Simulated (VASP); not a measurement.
VASP input:

**POSCAR**
```
PbSe
1
    2.1548750000    -6.1339450000     0.0000000000
    2.1548750000     6.1339450000     0.0000000000
    0.0000000000     0.0000000000     4.4504900000
Pb Se
2 2
Direct
  0.6418830000   0.3785710000   0.7458880000
  0.3769400000   0.6381510000   0.2458090000
  0.8500670000   0.1290420000   0.7592580000
  0.1311100000   0.8542360000   0.2490450000
```

KPOINTS:
```
Automatic mesh
0
Gamma
4 4 3
0 0 0
```

**INCAR**
```
ALGO=Normal
EDIFF=1E-6
ENCUT=300
GGA=PS
GGA_COMPAT=.False.
ISIF=2
ISMEAR=-1
LASPH=.True.
LCHARG=.False.
LMAXMIX=4
LNONCOLLINEAR=.True.
LORBIT=11
LREAL=.False.
LSORBIT=.True.
LWAVE=.False.
MAGMOM=12*0.0
NELM=100
PREC=Accurate
SIGMA=0.01
SYSTEM=PbSe
```

POTCAR, in this order: Pb_d Se (PBE.64 set). Program: vasp_ncl.

**Question.** Translate this PBEsol+SOC calculation to Quantum ESPRESSO's pw.x.

**Answer.** One equivalent input (not run):
```
&CONTROL
  calculation = 'scf'
  pseudo_dir = './pseudo'
  outdir = './out'
  tprnfor = .true.
  tstress = .true.
/
&SYSTEM
  ibrav = 0
  nat = 4
  ntyp = 2
  ecutwfc = 86
  occupations = 'smearing'
  smearing = 'fermi-dirac'
  degauss = 0.000735
  input_dft = 'pbesol'
  noncolin = .true.
  lspinorb = .true.
/
&ELECTRONS
  conv_thr = 7.3e-08
  electron_maxstep = 100
/
ATOMIC_SPECIES
  Pb 207.200 Pb.upf
  Se 78.971 Se.upf
CELL_PARAMETERS angstrom
     2.1548750   -6.1339450    0.0000000
     2.1548750    6.1339450    0.0000000
     0.0000000    0.0000000    4.4504900
ATOMIC_POSITIONS crystal
  Pb   0.6418830  0.3785710  0.7458880
  Pb   0.3769400  0.6381510  0.2458090
  Se   0.8500670  0.1290420  0.7592580
  Se   0.1311100  0.8542360  0.2490450
K_POINTS automatic
  4 4 3 0 0 0
```
The two are equivalent in intent, not identical: the potentials are each code's own (VASP's PAW set, PseudoDojo norm-conserving files, fully relativistic, in pw.x), so ENCUT and ecutwfc are chosen apart and not converted; conv_thr bounds pw.x's estimated SCF error, while EDIFF bounds the energy change between steps.

The structure comes from a computed database's PbSe entry; how it stands against other phases isn't given here. The cell was not relaxed at this level, atoms are displaced from their ideal sites. The k-mesh is coarse (spacing up to 0.47 per Å, 2π included), so the numbers may not be converged in it. The run is one of a series of settings (GGA_COMPAT = .FALSE., LNONCOLLINEAR = .TRUE., LSORBIT = .TRUE., MAGMOM = 0.0 0.0 0.0 0.0 0.0 0.0 0.0 0.0 0.0 0.0 0.0 0.0, program vasp_ncl against the base run), some of them coarse on purpose.
